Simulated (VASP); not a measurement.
These are PBE GGA, VASP's PBE PAW potentials (set 64) (plane waves; VASP) values and carry that method's errors.

VASP ran on this input.

**KPOINTS**
```
Automatic mesh
0
Gamma
4 4 1
0 0 0
```

### INCAR
```
PREC=Normal
ENCUT=350   # plane-wave cut-off (eV)
EDIFF=1E-5   # SCF stop (eV)
LMAXMIX=4   # l cut-off of mixed one-centre charges
NELM=100   # most electronic steps
EDIFFG=-0.03   # ionic stop
LCHARG=F
ISMEAR=1
LASPH=T
IDIPOL=3
ALGO=Normal
SIGMA=0.1   # width (eV)
GGA=PE   # PBE
LWAVE=T
DIPOL=0.5 0.5 0.5
SYSTEM=Ag slab of Si/Ag
NSW=70
LDIPOL=T
NELMIN=4
LREAL=Auto   # projection in real space or not
ISIF=2   # forces and stress, cell fixed
SYMPREC=1E-4
IBRION=2
```

POSCAR:
```
Ag slab of Si/Ag
1
    7.6805940000     0.0000000000     0.0000000000
   -3.8402970000     6.6515890000     0.0000000000
    0.0000000000     0.0000000000    22.0840880000
Ag
28
Direct
  0.0000000000   0.0000000000   0.3396110000
  0.2380950000   0.0476190000   0.4465370000
  0.1904760000   0.2380950000   0.5534630000
  0.0000000000   0.0000000000   0.6603890000
  0.1428570000   0.4285710000   0.3396110000
  0.3809520000   0.4761900000   0.4465370000
  0.3333330000   0.6666670000   0.5534630000
  0.1428570000   0.4285710000   0.6603890000
  0.2857140000   0.8571430000   0.3396110000
  0.5238100000   0.9047620000   0.4465370000
  0.4761900000   0.0952380000   0.5534630000
  0.2857140000   0.8571430000   0.6603890000
  0.4285710000   0.2857140000   0.3396110000
  0.6666670000   0.3333330000   0.4465370000
  0.6190480000   0.5238100000   0.5534630000
  0.4285710000   0.2857140000   0.6603890000
  0.5714290000   0.7142860000   0.3396110000
  0.8095240000   0.7619050000   0.4465370000
  0.7619050000   0.9523810000   0.5534630000
  0.5714290000   0.7142860000   0.6603890000
  0.7142860000   0.1428570000   0.3396110000
  0.9523810000   0.1904760000   0.4465370000
  0.9047620000   0.3809520000   0.5534630000
  0.7142860000   0.1428570000   0.6603890000
  0.8571430000   0.5714290000   0.3396110000
  0.0952380000   0.6190480000   0.4465370000
  0.0476190000   0.8095240000   0.5534630000
  0.8571430000   0.5714290000   0.6603890000
```

POTCAR, in this order: Ag (PBE.64 set). Program: vasp_std.

Output of the run:

OUTCAR:
```
 ion  position               nearest neighbor table
   1  0.000  0.000  0.340-  18 2.90  22 2.90   2 2.90   5 2.90  25 2.90  17 2.90  13 2.90   9 2.90
                            21 2.90
   2  0.238  0.048  0.447-  27 2.90  13 2.90   9 2.90   3 2.90  11 2.90   1 2.90  26 2.90   6 2.90
                            18 2.90  22 2.90  14 2.90  10 2.90
   3  0.190  0.238  0.553-   4 2.90   6 2.90   8 2.90   2 2.90  22 2.90  16 2.90  27 2.90  19 2.90
                            23 2.90  11 2.90   7 2.90  15 2.90
   4  0.000  0.000  0.660-   3 2.90  27 2.90  19 2.90   8 2.90  28 2.90  16 2.90  20 2.90  12 2.90
                            24 2.90
   5  0.143  0.429  0.340-  22 2.90   6 2.90  26 2.90   1 2.90  21 2.90  13 2.90  25 2.90   9 2.90
                            17 2.90
   6  0.381  0.476  0.447-   3 2.90  13 2.90   5 2.90  15 2.90  17 2.90   7 2.90   2 2.90  22 2.90
                            10 2.90  26 2.90  18 2.90  14 2.90
   7  0.333  0.667  0.553-  12 2.90  26 2.90  10 2.90   8 2.90   6 2.90  20 2.90  11 2.90  27 2.90
                            23 2.90  19 2.90   3 2.90  15 2.90
   8  0.143  0.429  0.660-   3 2.90  23 2.90   7 2.90   4 2.90  24 2.90  16 2.90  28 2.90  12 2.90
                            20 2.90
   9  0.286  0.857  0.340-  26 2.90   2 2.90  10 2.90  13 2.90  25 2.90   1 2.90  21 2.90   5 2.90
                            17 2.90
  10  0.524  0.905  0.447-  21 2.90  17 2.90  19 2.90   7 2.90  11 2.90   9 2.90  14 2.90  22 2.90
                            18 2.90   6 2.90  26 2.90   2 2.90
  11  0.476  0.095  0.553-  12 2.90  16 2.90   2 2.90  14 2.90  10 2.90  24 2.90   7 2.90  27 2.90
                             3 2.90  15 2.90  23 2.90  19 2.90
  12  0.286  0.857  0.660-  11 2.90   7 2.90  27 2.90  16 2.90  28 2.90   4 2.90  24 2.90   8 2.90
                            20 2.90
  13  0.429  0.286  0.340-   2 2.90   6 2.90  14 2.90   9 2.90   1 2.90   5 2.90  17 2.90  25 2.90
                            21 2.90
  14  0.667  0.333  0.447-  21 2.90  23 2.90  11 2.90  25 2.90  15 2.90  13 2.90  10 2.90  22 2.90
                            26 2.90   2 2.90  18 2.90   6 2.90
  15  0.619  0.524  0.553-  18 2.90  20 2.90  28 2.90   6 2.90  16 2.90  14 2.90  19 2.90  27 2.90
                            11 2.90  23 2.90   3 2.90   7 2.90
  16  0.429  0.286  0.660-  11 2.90   3 2.90  15 2.90  12 2.90   4 2.90   8 2.90  20 2.90  28 2.90
                            24 2.90
  17  0.571  0.714  0.340-  10 2.90  18 2.90   6 2.90  21 2.90   1 2.90  25 2.90  13 2.90   5 2.90
                             9 2.90
  18  0.810  0.762  0.447-   1 2.90  15 2.90  25 2.90  19 2.90  27 2.90  17 2.90  22 2.90   2 2.90
                            26 2.90  10 2.90  14 2.90   6 2.90
  19  0.762  0.952  0.553-  22 2.90  20 2.90  24 2.90  18 2.90  10 2.90   4 2.90  23 2.90  15 2.90
                             3 2.90  27 2.90   7 2.90  11 2.90
  20  0.571  0.714  0.660-  19 2.90  15 2.90   7 2.90  24 2.90   4 2.90  28 2.90  16 2.90   8 2.90
...
```

OSZICAR:
```
       N       E                     dE             d eps       ncg     rms          rms(c)
DAV:   1     0.165019858945E+04    0.16502E+04   -0.11855E+05  1488   0.108E+03
DAV:   2    -0.794550518536E+01   -0.16581E+04   -0.15696E+04  1608   0.274E+02
DAV:   3    -0.762312548980E+02   -0.68286E+02   -0.66601E+02  1592   0.524E+01
DAV:   4    -0.773895186800E+02   -0.11583E+01   -0.11546E+01  1672   0.690E+00
DAV:   5    -0.774150449567E+02   -0.25526E-01   -0.25518E-01  1680   0.100E+00    0.240E+01
DAV:   6    -0.716199433628E+02    0.57951E+01   -0.21465E+01  1536   0.144E+01    0.158E+01
DAV:   7    -0.714296080778E+02    0.19034E+00   -0.46599E-01  1544   0.173E+00    0.852E+00
DAV:   8    -0.713733434407E+02    0.56265E-01   -0.39252E-02  1568   0.536E-01    0.336E-01
DAV:   9    -0.713731786415E+02    0.16480E-03   -0.19386E-03  1592   0.194E-01    0.123E-01
DAV:  10    -0.713730922913E+02    0.86350E-04   -0.49543E-04  1576   0.103E-01    0.725E-02
DAV:  11    -0.713730155217E+02    0.76770E-04   -0.26313E-04  1512   0.487E-02    0.230E-02
DAV:  12    -0.713731089049E+02   -0.93383E-04   -0.31529E-05  1040   0.187E-02    0.145E-02
DAV:  13    -0.713732853311E+02   -0.17643E-03   -0.74997E-05  1384   0.134E-02    0.727E-03
DAV:  14    -0.713733940996E+02   -0.10877E-03   -0.11712E-05   928   0.510E-03    0.350E-03
DAV:  15    -0.713734805749E+02   -0.86475E-04   -0.10893E-05   984   0.363E-03    0.225E-03
DAV:  16    -0.713735996979E+02   -0.11912E-03   -0.52400E-06   936   0.277E-03    0.129E-03
DAV:  17    -0.713736590838E+02   -0.59386E-04   -0.22576E-06   928   0.243E-03    0.877E-04
DAV:  18    -0.713736979774E+02   -0.38894E-04   -0.10170E-06   896   0.104E-03    0.725E-04
DAV:  19    -0.713737071162E+02   -0.91388E-05   -0.28580E-07   848   0.873E-04
   1 F= -.71373707E+02 E0= -.71365876E+02  d E =-.713737E+02
       N       E                     dE             d eps       ncg     rms          rms(c)
DAV:   1    -0.713820474023E+02   -0.83494E-02   -0.41404E+00  1488   0.418E+00    0.110E-01
DAV:   2    -0.713844638418E+02   -0.24164E-02   -0.25211E-02  1504   0.505E-01    0.880E-02
DAV:   3    -0.713844199624E+02    0.43879E-04   -0.43757E-04  1536   0.654E-02    0.632E-02
DAV:   4    -0.713843784163E+02    0.41546E-04   -0.12762E-04  1528   0.317E-02    0.152E-02
DAV:   5    -0.713843761162E+02    0.23001E-05   -0.95109E-06   864   0.958E-03
   2 F= -.71384376E+02 E0= -.71376387E+02  d E =-.106690E-01
       N       E                     dE             d eps       ncg     rms          rms(c)
DAV:   1    -0.713852147067E+02   -0.83629E-03   -0.37314E+01  1472   0.126E+01    0.303E-01
DAV:   2    -0.714069513273E+02   -0.21737E-01   -0.22514E-01  1496   0.151E+00    0.268E-01
DAV:   3    -0.714067111990E+02    0.24013E-03   -0.38140E-03  1536   0.184E-01    0.202E-01
DAV:   4    -0.714061844257E+02    0.52677E-03   -0.10453E-03  1512   0.877E-02    0.631E-02
DAV:   5    -0.714061828365E+02    0.15892E-05   -0.17463E-04  1512   0.361E-02    0.249E-02
DAV:   6    -0.714061774616E+02    0.53749E-05   -0.11687E-05   848   0.831E-03
   3 F= -.71406177E+02 E0= -.71398472E+02  d E =-.324703E-01
       N       E                     dE             d eps       ncg     rms          rms(c)
DAV:   1    -0.713298145196E+02    0.76368E-01   -0.14988E+02  1472   0.252E+01    0.530E-01
DAV:   2    -0.714163390987E+02   -0.86525E-01   -0.89041E-01  1512   0.301E+00    0.551E-01
DAV:   3    -0.714160348940E+02    0.30420E-03   -0.14736E-02  1552   0.338E-01    0.444E-01
DAV:   4    -0.714135295681E+02    0.25053E-02   -0.30385E-03  1552   0.145E-01    0.217E-01
DAV:   5    -0.714133264350E+02    0.20313E-03   -0.21332E-03  1512   0.110E-01    0.772E-02
DAV:   6    -0.714132983497E+02    0.28085E-04   -0.63557E-05  1504   0.190E-02    0.482E-02
DAV:   7    -0.714132951803E+02    0.31694E-05   -0.97661E-05  1488   0.249E-02
   4 F= -.71413295E+02 E0= -.71409240E+02  d E =-.395881E-01
       N       E                     dE             d eps       ncg     rms          rms(c)
DAV:   1    -0.714024476670E+02    0.10851E-01   -0.23177E+01  1472   0.986E+00    0.266E-01
DAV:   2    -0.714164638348E+02   -0.14016E-01   -0.14356E-01  1488   0.120E+00    0.182E-01
DAV:   3    -0.714162552067E+02    0.20863E-03   -0.24902E-03  1528   0.157E-01    0.128E-01
DAV:   4    -0.714160459043E+02    0.20930E-03   -0.58323E-04  1512   0.721E-02    0.318E-02
DAV:   5    -0.714160497572E+02   -0.38529E-05   -0.55162E-05  1384   0.212E-02
   5 F= -.71416050E+02 E0= -.71410138E+02  d E =-.423426E-01
       N       E                     dE             d eps       ncg     rms          rms(c)
DAV:   1    -0.714178748449E+02   -0.18289E-02   -0.18187E+01  1472   0.904E+00    0.245E-01
DAV:   2    -0.714276638924E+02   -0.97890E-02   -0.98762E-02  1528   0.103E+00    0.170E-01
DAV:   3    -0.714274141475E+02    0.24974E-03   -0.15697E-03  1584   0.123E-01    0.120E-01
DAV:   4    -0.714272977188E+02    0.11643E-03   -0.71341E-04  1496   0.811E-02    0.220E-02
DAV:   5    -0.714272845727E+02    0.13146E-04   -0.42521E-05  1400   0.233E-02    0.886E-03
DAV:   6    -0.714272843004E+02    0.27229E-06   -0.31501E-06   824   0.413E-03
   6 F= -.71427284E+02 E0= -.71421902E+02  d E =-.112345E-01
       N       E                     dE             d eps       ncg     rms          rms(c)
DAV:   1    -0.714094088722E+02    0.17876E-01   -0.33372E+01  1472   0.122E+01    0.318E-01
DAV:   2    -0.714274849101E+02   -0.18076E-01   -0.18175E-01  1504   0.140E+00    0.222E-01
DAV:   3    -0.714270706690E+02    0.41424E-03   -0.28334E-03  1576   0.166E-01    0.162E-01
DAV:   4    -0.714268172801E+02    0.25339E-03   -0.13192E-03  1480   0.106E-01    0.268E-02
DAV:   5    -0.714267976740E+02    0.19606E-04   -0.64739E-05  1496   0.291E-02    0.121E-02
DAV:   6    -0.714267972952E+02    0.37882E-06   -0.46251E-06   816   0.494E-03
   7 F= -.71426797E+02 E0= -.71422283E+02  d E =-.107475E-01
       N       E                     dE             d eps       ncg     rms          rms(c)
DAV:   1    -0.714249317698E+02    0.18659E-02   -0.82893E+00  1472   0.610E+00    0.165E-01
DAV:   2    -0.714294449102E+02   -0.45131E-02   -0.45405E-02  1496   0.699E-01    0.103E-01
DAV:   3    -0.714293411662E+02    0.10374E-03   -0.73752E-04  1536   0.853E-02    0.736E-02
DAV:   4    -0.714293156336E+02    0.25533E-04   -0.27226E-04  1496   0.526E-02    0.119E-02
DAV:   5    -0.714293104625E+02    0.51711E-05   -0.14753E-05   864   0.140E-02
   8 F= -.71429310E+02 E0= -.71424322E+02  d E =-.132607E-01
```

**OUTCAR**
```
------------------------ aborting loop because EDIFF is reached ----------------------------------------
  FORCE on cell =-STRESS in cart. coord.  units (eV):
  Direction    XX          YY          ZZ          XY          YZ          ZX
  --------------------------------------------------------------------------------------
  Total       -3.5484289     -3.5484283     -2.6018187     -0.0000004      0.0000000      0.0000000
  in kB       -5.0390307     -5.0390299     -3.6947744     -0.0000006      0.0000000      0.0000000
  external PRESSURE =      -4.5909450 kB  Pullay stress =       0.0000000 kB
  volume of cell :     1128.24
      direct lattice vectors                 reciprocal lattice vectors
     7.680594000  0.000000000  0.000000000     0.130198263  0.075170008  0.000000000
    -3.840297000  6.651589000  0.000000000     0.000000000  0.150340016  0.000000000
     0.000000000  0.000000000 22.084088000     0.000000000  0.000000000  0.045281471
 POSITION                                       TOTAL-FORCE (eV/Angst)
 -----------------------------------------------------------------------------------
      0.00000      0.00000      7.43515        -0.000000      0.000000     -0.004026
      1.64584      0.31674      9.84458        -0.000000      0.000000      0.008104
      0.54861      1.58371     12.23951        -0.000000     -0.000000     -0.008104
      0.00000      0.00000     14.64894         0.000000     -0.000000      0.004026
     -0.54861      2.85068      7.43515        -0.000000      0.000000     -0.004026
      1.09723      3.16742      9.84458         0.000000     -0.000000      0.008104
     -0.00000      4.43439     12.23951        -0.000000      0.000000     -0.008104
     -0.54861      2.85068     14.64894         0.000000     -0.000000      0.004026
     -1.09723      5.70136      7.43515        -0.000000      0.000000     -0.004026
      0.54862      6.01810      9.84458        -0.000000     -0.000000      0.008104
      3.29168      0.63348     12.23951         0.000000      0.000000     -0.008104
     -1.09723      5.70136     14.64894         0.000000     -0.000000      0.004026
      2.19445      1.90045      7.43515        -0.000000      0.000000     -0.004026
      3.84030      2.21719      9.84458         0.000000      0.000000      0.008104
      2.74307      3.48417     12.23951         0.000000     -0.000000     -0.008104
      2.19445      1.90045     14.64894         0.000000     -0.000000      0.004026
      1.64584      4.75114      7.43515        -0.000000      0.000000     -0.004026
      3.29168      5.06788      9.84458         0.000000     -0.000000      0.008104
      2.19446      6.33485     12.23951         0.000000     -0.000000     -0.008104
      1.64584      4.75114     14.64894         0.000000     -0.000000      0.004026
      4.93753      0.95023      7.43515        -0.000000      0.000000     -0.004026
      6.58337      1.26697      9.84458         0.000000     -0.000000      0.008104
      5.48614      2.53394     12.23951        -0.000000      0.000000     -0.008104
      4.93753      0.95023     14.64894         0.000000     -0.000000      0.004026
      4.38891      3.80091      7.43515        -0.000000      0.000000     -0.004026
     -1.64584      4.11765      9.84458         0.000000      0.000000      0.008104
     -2.74307      5.38462     12.23951        -0.000000      0.000000     -0.008104
      4.38891      3.80091     14.64894         0.000000     -0.000000      0.004026
 -----------------------------------------------------------------------------------
    total drift:                                0.000000      0.000000      0.000000
  FREE ENERGIE OF THE ION-ELECTRON SYSTEM (eV)
  ---------------------------------------------------
  free  energy   TOTEN  =       -71.4293104625 eV

  energy  without entropy=      -71.4143465318  energy(sigma->0) =      -71.42432249

 reached required accuracy - stopping structural energy minimisation
```
(Selected blocks of OUTCAR.)

### CONTCAR
```
Ag slab of Si/Ag
   1.00000000000000
     7.6805940000000001    0.0000000000000000    0.0000000000000000
    -3.8402970000000001    6.6515890000000004    0.0000000000000000
     0.0000000000000000    0.0000000000000000   22.0840880000000013
  Ag
    28
Direct
     0.0000000000000000    0.0000000000000000    0.3366745948200152
     0.2380950000000013    0.0476189999999974    0.4457770838723913
     0.1904759999999968    0.2380950000000013    0.5542229161276087
     0.0000000000000000    0.0000000000000000    0.6633254051799850
     0.1428569999999993    0.4285709999999980    0.3366745948200152
     0.3809520000000006    0.4761900000000026    0.4457770838723913
     0.3333330000000032    0.6666669999999968    0.5542229161276087
     0.1428569999999993    0.4285709999999980    0.6633254051799850
     0.2857139999999987    0.8571430000000007    0.3366745948200152
     0.5238099999999974    0.9047619999999981    0.4457770838723913
     0.4761900000000026    0.0952380000000019    0.5542229161276087
     0.2857139999999987    0.8571430000000007    0.6633254051799850
     0.4285709999999980    0.2857139999999987    0.3366745948200152
     0.6666669999999968    0.3333330000000032    0.4457770838723913
     0.6190479999999994    0.5238099999999974    0.5542229161276087
     0.4285709999999980    0.2857139999999987    0.6633254051799850
     0.5714290000000020    0.7142860000000013    0.3366745948200152
     0.8095240000000032    0.7619049999999987    0.4457770838723913
     0.7619049999999987    0.9523810000000026    0.5542229161276087
     0.5714290000000020    0.7142860000000013    0.6633254051799850
     0.7142860000000013    0.1428569999999993    0.3366745948200152
     0.9523810000000026    0.1904759999999968    0.4457770838723913
     0.9047619999999981    0.3809520000000006    0.5542229161276087
     0.7142860000000013    0.1428569999999993    0.6633254051799850
     0.8571430000000007    0.5714290000000020    0.3366745948200152
     0.0952380000000019    0.6190479999999994    0.4457770838723913
     0.0476189999999974    0.8095240000000032    0.5542229161276087
     0.8571430000000007    0.5714290000000020    0.6633254051799850
```

The cell is a thin slab with vacuum, built from Ag (fcc) for a contact with silicon. Its in-plane cell is matched to silicon's and held fixed, so the silver is slightly strained and the energy isn't that of a free silver slab.
